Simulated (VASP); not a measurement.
Bulk AlP (zinc blende, no vacuum) strained as a (110) film: uniaxial in-plane strain along [001], the other in-plane axis held at its unstrained length, normal axis and ions relaxed with PBEsol. Gaps from mBJ in VASP (PAW), over mesh and path in the film cell's folded zone.

```json
[
 {"strain (%)": "-1", "gap (eV)": "2.272"},
 {"strain (%)": "+1", "gap (eV)": "2.387"}
]
```

**Question.** Take the line through the two rows and predict the gap at -2 %.

**Answer.** The slope is 0.058 eV per cent, which gives 2.329 + (0.058)(-2) = 2.21 eV. The run gave 2.17 eV, -0.04 eV from the line. The gap isn't linear in this strain: at +2 % it is 2.34 eV, below its value at +1 %.

The compound is AlP in the zinc blende structure.
